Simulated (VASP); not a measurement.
Input:

```
GaS
1.0
    3.59004     0.00000     0.00000
   -1.79502     3.10906     0.00000
    0.00000     0.00000    15.98559
Ga S
4 4
Cartesian
  0.00000   2.07271   5.21825
  1.79502   1.03635  10.76735
  1.79502   1.03635  13.21104
  0.00000   2.07271   2.77455
  0.00000   2.07271  14.27922
  1.79502   1.03635   1.70638
  1.79502   1.03635   6.28642
  0.00000   2.07271   9.69917
```

Method: r2SCAN meta-GGA, VASP's PBE PAW potentials (set 64) (plane waves; VASP). Numerical set-up: 400 eV cut-off, 8×8×2 Γ-centred mesh, tetrahedra with Blöchl corrections, potentials Ga_d S.

The cores are frozen, which limits the accuracy of field gradients.

Give the principal components of the electric field gradient (V/Å²) and the asymmetry η at each nucleus.

```
atom   Vxx   Vyy    Vzz     η
----  ----  ----  -----  ----
Ga1   39.3  39.3  -78.7  0.00
Ga2   39.3  39.3  -78.7  0.00
Ga3   39.3  39.3  -78.7  0.00
Ga4   39.3  39.3  -78.7  0.00
S5    28.0  28.0  -56.1  0.00
S6    28.0  28.0  -56.1  0.00
S7    28.0  28.0  -56.1  0.00
S8    28.0  28.0  -56.1  0.00
```

The structure comes from a computed database's GaS entry (P6_3/mmc); how it stands against other phases isn't given here. It was relaxed first.
